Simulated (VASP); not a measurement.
# Ta3W (Fm-3m) in VASP: single point with PBEsol

Aim: the single point of Ta3W with PBEsol.

All numbers are computed with VASP 6.6.1; they aren't measurements. Logs are shortened: lines on timing, memory, paths and dates and some standing lists are left out, and cuts for length are marked.

**1. The cell of the first run**

Symmetry: Fm-3m, No. 225, cubic system. The conventional cell has a = 6.456 Å, b = 6.456 Å, c = 6.456 Å, α = 90.00°, β = 90.00°, γ = 90.00°. W (site symmetry m-3m) has 14 Ta at 2.80 to 3.23 Å within 3.7 Å. Within 3.7 Å of Ta (site symmetry m-3m) lie 8 Ta at 2.80 Å and 6 W at 3.23 Å. Ta (site symmetry -43m) has 4 W at 2.80 Å and 10 Ta at 2.80 to 3.23 Å within 3.7 Å.

**2. Single point, PBEsol**

Input file INCAR:

```
ALGO = Normal
EDIFF = 1E-6
ENCUT = 500
GGA = PS
GGA_COMPAT = False
ISIF = 2
ISMEAR = -1
LASPH = True
LCHARG = False
LREAL = False
LWAVE = False
NBANDS = 32
NELM = 120
PREC = Accurate
SIGMA = 0.05
```

Input file KPOINTS:

```
k-points
0
Gamma
  6 6 6
```

Input file POSCAR:

```
Ta3W
1.0
    0.0000000000      3.2280888147      3.2280888147
    3.2280888147      0.0000000000      3.2280888147
    3.2280888147      3.2280888147      0.0000000000
W Ta
1 3
Direct
    0.0000000000      0.0000000000      0.0000000000
    0.5000000000      0.5000000000      0.5000000000
    0.2500000000      0.2500000000      0.2500000000
    0.7500000000      0.7500000000      0.7500000000
```

Potentials or basis: VASP PAW PBE potentials, release 64 (W_sv, Ta_pv).

On the command line:

```sh
$ cat potpaw_PBE.64/W_sv/POTCAR potpaw_PBE.64/Ta_pv/POTCAR > POTCAR
$ mpirun -np 1 vasp_std > vasp.out
```

OUTCAR:

```text
EDIFF = 1E-6
   ENCUT = 500
   GGA = PS
   ISIF = 2
   ISMEAR = -1
   LASPH = True
   LREAL = False
   NELM = 120
   PREC = Accurate

 ion  position               nearest neighbor table
   1  0.000  0.000  0.000-   3 2.80   4 2.80   4 2.80   4 2.80   4 2.80   3 2.80   3 2.80   3 2.80
                             2 3.23   2 3.23   2 3.23   2 3.23   2 3.23   2 3.23
   2  0.500  0.500  0.500-   3 2.80   4 2.80   3 2.80   3 2.80   3 2.80   4 2.80   4 2.80   4 2.80
                             1 3.23   1 3.23   1 3.23   1 3.23   1 3.23   1 3.23
   3  0.250  0.250  0.250-   1 2.80   2 2.80   1 2.80   1 2.80   1 2.80   2 2.80   2 2.80   2 2.80
                             4 3.23   4 3.23   4 3.23   4 3.23   4 3.23   4 3.23
   4  0.750  0.750  0.750-   1 2.80   2 2.80   2 2.80   2 2.80   2 2.80   1 2.80   1 2.80   1 2.80
                             3 3.23   3 3.23   3 3.23   3 3.23   3 3.23   3 3.23

  LATTYP: Found a face centered cubic cell.
 ALAT       =     6.4561776294

  Lattice vectors:

 A1 = (   0.0000000000,   3.2280888147,   3.2280888147)
 A2 = (   3.2280888147,   0.0000000000,   3.2280888147)
 A3 = (   3.2280888147,   3.2280888147,   0.0000000000)

Analysis of symmetry for initial positions (statically):
=====================================================================
 Subroutine PRICEL returns:
 Original cell was already a primitive cell.

 Routine SETGRP: Setting up the symmetry group for a
 face centered cubic supercell.

 Subroutine GETGRP returns: Found 48 space group operations
 (whereof 48 operations were pure point group operations)
 out of a pool of 48 trial point group operations.

The static configuration has the point symmetry O_h .

Analysis of symmetry for dynamics (positions and initial velocities):
=====================================================================
 Subroutine PRICEL returns:
 Original cell was already a primitive cell.

 Routine SETGRP: Setting up the symmetry group for a
 face centered cubic supercell.

 Subroutine GETGRP returns: Found 48 space group operations
 (whereof 48 operations were pure point group operations)
 out of a pool of 48 trial point group operations.

The dynamic configuration has the point symmetry O_h .

 Subroutine INISYM returns: Found 48 space group operations
 (whereof 48 operations are pure point group operations),
 and found     1 'primitive' translations

----------------------------------------------------------------------------------------

                                     Primitive cell

  volume of cell :      67.2770

  direct lattice vectors                    reciprocal lattice vectors
     0.000000000  3.228088815  3.228088815    -0.154890410  0.154890410  0.154890410
     3.228088815  0.000000000  3.228088815     0.154890410 -0.154890410  0.154890410
     3.228088815  3.228088815  0.000000000     0.154890410  0.154890410 -0.154890410

  length of vectors
     4.565206982  4.565206982  4.565206982     0.268278060  0.268278060  0.268278060

  position of ions in fractional coordinates (direct lattice)
     0.000000000  0.000000000  0.000000000
     0.500000000  0.500000000  0.500000000
     0.250000000  0.250000000  0.250000000
     0.750000000  0.750000000  0.750000000

  ion indices of the primitive-cell ions
   primitive index   ion index
                 1           1
                 2           2
                 3           3
                 4           4

----------------------------------------------------------------------------------------

 KPOINTS: k-points

Automatic generation of k-mesh.
 Grid dimensions read from file:
 generate k-points for:    6    6    6

 Generating k-lattice:

  Cartesian coordinates                     Fractional coordinates (reciprocal lattice)
    -0.025815068  0.025815068  0.025815068     0.166666667  0.000000000  0.000000000
     0.025815068 -0.025815068  0.025815068     0.000000000  0.166666667  0.000000000
     0.025815068  0.025815068 -0.025815068     0.000000000  0.000000000  0.166666667

  Length of vectors
     0.044713010  0.044713010  0.044713010

  Shift w.r.t. Gamma in fractional coordinates (k-lattice)
     0.000000000  0.000000000  0.000000000

 Subroutine IBZKPT returns following result:
 ===========================================

 Found     16 irreducible k-points:

 Following reciprocal coordinates:
            Coordinates               Weight
  0.000000  0.000000  0.000000      1.000000
  0.166667  0.000000  0.000000      8.000000
  0.333333  0.000000  0.000000      8.000000
  0.500000  0.000000  0.000000      4.000000
  0.166667  0.166667  0.000000      6.000000
  0.333333  0.166667  0.000000     24.000000
[... 8 lines left out ...]
 -0.333333  0.333333  0.166667     24.000000
 -0.333333  0.500000  0.166667     12.000000
   k-points           NKPTS =     16   k-points in BZ     NKDIM =     16   number of bands    NBANDS=     32
   number of dos      NEDOS =    301   number of ions     NIONS =      4
   total plane-waves  NPLWV =  46656
   dimension x,y,z NGX =    36 NGY =   36 NGZ =   36
   dimension x,y,z NGXF=    72 NGYF=   72 NGZF=   72
   ions per type =               1   3
   NGX,Y,Z   is equivalent  to a cutoff of  13.11, 13.11, 13.11 a.u.
   NGXF,Y,Z  is equivalent  to a cutoff of  26.22, 26.22, 26.22 a.u.
 SYSTEM =  unknown system
   PREC   = accura    normal or accurate (medium, high low for compatibility)
   ISTART =      0    job   : 0-new  1-cont  2-samecut
   ICHARG =      2    charge: 1-file 2-atom 10-const
   ISPIN  =      1    spin polarized calculation?
   LNONCOLLINEAR =      F non collinear calculations
   LSORBIT =      F    spin-orbit coupling
   LASPH  =      T    aspherical Exc in radial PAW
   ENCUT  =  500.0 eV  36.75 Ry    6.06 a.u.   8.32  8.32  8.32*2*pi/ulx,y,z
   NELM   =    120;   NELMIN=  2; NELMDL= -5     # of ELM steps
   EDIFF  = 0.1E-05   stopping-criterion for ELM
   LREAL  =      F    real-space projection
   EDIFFG = 0.1E-04   stopping-criterion for IOM
   NSW    =      0    number of steps for IOM
   IBRION =     -1    ionic relax: 0-MD 1-quasi-New 2-CG
   NFREE  =      0    steps in history (QN), initial steepest desc. (CG)
   ISIF   =      2    stress and relaxation
   ISYM   =      2    0-nonsym 1-usesym 2-fastsym
   POTIM  = 0.5000    time-step for ionic-motion
   TEBEG  =    0.0;   TEEND  =   0.0 temperature during run
   PSTRESS=    0.0 pullay stress
   NELECT =      47.0000    total number of electrons
   NUPDOWN=      -1.0000    fix difference up-down
   EMIN   =  10.00;   EMAX   =-10.00  energy-range for DOS
   EFERMI =   0.00;   METHOD = LEGACY
   ISMEAR =    -1;   SIGMA  =   0.05  broadening in eV -4-tet -1-fermi 0-gaus
   EFERMI_NEDOS =   21; number of points for ismear=-14 and -15
   IALGO  =     38    algorithm
   IMIX   =      4    mixing-type and parameters
     AMIX     =   0.40;   BMIX     =  1.00
     AMIX_MAG =   1.60;   BMIX_MAG =  1.00
  volume/ion in A,a.u.               =      16.82       113.50
  Fermi-wavevector in a.u.,A,eV,Ry     =   1.452620  2.745053 28.709714  2.110104
  Thomas-Fermi vector in A             =   2.569981
   LORBIT       =      0    0 simple, 1 ext, 2 COOP (PROOUT), +10 PAW based schemes
   GGA     = PS    functional components
   LHFCALC =     F    Hartree Fock is set to
   AEXX    =    0.0000 exact exchange contribution
   IVDW    =     0    specifies the selected vdW correction
   LEPSILON=     F    determine dielectric tensor
   LRPA    =     F    only Hartree local field effects (RPA)
 non-spin polarized calculation
  energy-cutoff  :      500.00
  volume of cell :       67.28
 maximum number of plane-waves:      1724
 NGX is ok and might be reduce to    36
   NGX = 17   NGY = 17   NGZ = 17

 number of electron      46.9999996 magnetization

 Free energy of the ion-electron system (eV)
  ---------------------------------------------------
  ext. energy  EPLUGINS =         0.00000000
  ---------------------------------------------------
  free energy    TOTEN  =       -51.64168250 eV

  energy without entropy =      -51.60015135  energy(sigma->0) =      -51.62091693

 E-fermi :   6.8129     XC(G=0): -13.1677

 val. band max:        6.7723134662   @ k =   0.5000   0.3333   0.1667
 cond. band min:       6.8269793696   @ k =   0.3333   0.1667   0.0000
 fundamental gap:      0.0546659034
 Fermi energy:         6.8129435234

 k-point     1 :       0.0000    0.0000    0.0000
  band No.  band energies     occupation
      1     -66.2727      2.00000
      2     -30.5396      2.00000
      3     -30.5396      2.00000
      4     -30.5396      2.00000
      5     -26.8969      2.00000
      6     -26.8969      2.00000
[... 24 lines left out ...]
     31      12.2911      0.00000
     32      13.7818      0.00000

 k-point     2 :       0.1667    0.0000    0.0000
  band No.  band energies     occupation
      1     -66.2728      2.00000
      2     -30.5420      2.00000
      3     -30.5420      2.00000
      4     -30.5402      2.00000
      5     -26.9599      2.00000
      6     -26.9463      2.00000
[... 24 lines left out ...]
     31      12.0575      0.00000
     32      12.0575      0.00000

 k-point     3 :       0.3333    0.0000    0.0000
  band No.  band energies     occupation
      1     -66.2729      2.00000
      2     -30.5468      2.00000
      3     -30.5468      2.00000
      4     -30.5398      2.00000
      5     -27.0100      2.00000
      6     -27.0100      2.00000
[... 24 lines left out ...]
     31      11.5083      0.00000
     32      11.5083      0.00000

 k-point     4 :       0.5000    0.0000    0.0000
  band No.  band energies     occupation
      1     -66.2729      2.00000
      2     -30.5492      2.00000
      3     -30.5492      2.00000
      4     -30.5387      2.00000
      5     -27.0348      2.00000
      6     -27.0348      2.00000
[... 374 lines left out ...]
     31      11.4888      0.00000
     32      11.6862      0.00000

 k-point    15 :      -0.3333    0.3333    0.1667
  band No.  band energies     occupation
      1     -66.2730      2.00000
      2     -30.5587      2.00000
      3     -30.5462      2.00000
      4     -30.5439      2.00000
      5     -27.1492      2.00000
      6     -26.9603      2.00000
[... 24 lines left out ...]
     31      11.6298      0.00000
     32      12.1420      0.00000

 k-point    16 :      -0.3333    0.5000    0.1667
  band No.  band energies     occupation
      1     -66.2730      2.00000
      2     -30.5634      2.00000
      3     -30.5559      2.00000
      4     -30.5346      2.00000
      5     -27.1764      2.00000
      6     -27.0375      2.00000
[... 24 lines left out ...]
     31      11.6976      0.00000
     32      11.8332      0.00000

------------------------ aborting loop because EDIFF is reached ----------------------------------------

  FORCE on cell =-STRESS in cart. coord.  units (eV):
  Direction    XX          YY          ZZ          XY          YZ          ZX
  --------------------------------------------------------------------------------------
  -------------------------------------------------------------------------------------
  Total        1.6073414      1.6073414      1.6073414      0.0000000      0.0000000      0.0000000
  in kB       38.2782696     38.2782696     38.2782696      0.0000000      0.0000000      0.0000000
  external PRESSURE =      38.2782696 kB  Pullay stress =       0.0000000 kB

 VOLUME and BASIS-vectors are now :
 -----------------------------------------------------------------------------
  energy-cutoff  :      500.00
  volume of cell :       67.28
      direct lattice vectors                 reciprocal lattice vectors
     0.000000000  3.228088815  3.228088815    -0.154890410  0.154890410  0.154890410
     3.228088815  0.000000000  3.228088815     0.154890410 -0.154890410  0.154890410
     3.228088815  3.228088815  0.000000000     0.154890410  0.154890410 -0.154890410

 POSITION                                       TOTAL-FORCE (eV/Angst)
 -----------------------------------------------------------------------------------
      0.00000      0.00000      0.00000         0.000000      0.000000      0.000000
      3.22809      3.22809      3.22809         0.000000      0.000000      0.000000
      1.61404      1.61404      1.61404         0.000000      0.000000     -0.000000
      4.84213      4.84213      4.84213        -0.000000     -0.000000      0.000000
 -----------------------------------------------------------------------------------
    total drift:                                0.000000      0.000000      0.000000

  FREE ENERGIE OF THE ION-ELECTRON SYSTEM (eV)
  ---------------------------------------------------
  free  energy   TOTEN  =       -51.6416825029 eV

  energy  without entropy=      -51.6001513516  energy(sigma->0) =      -51.62091693
```

It took 43 s on 1 thread of Intel Xeon 8481C, shared host; peak memory 0.21 GiB.

Results:

- Free energy: -51.6417 eV
- Pressure: 3.8 GPa
- Band gap on the k mesh: zero (an odd number of electrons rules out a gap without spin polarisation)

Caveat: the cell stands under pressure; the PAW data sets were made with another functional, which shifts forces and pressure a little; spin-orbit coupling is left out, which moves the levels of the heavy elements.

The gap in the log of VASP goes by the Fermi energy; the results here count the filled bands.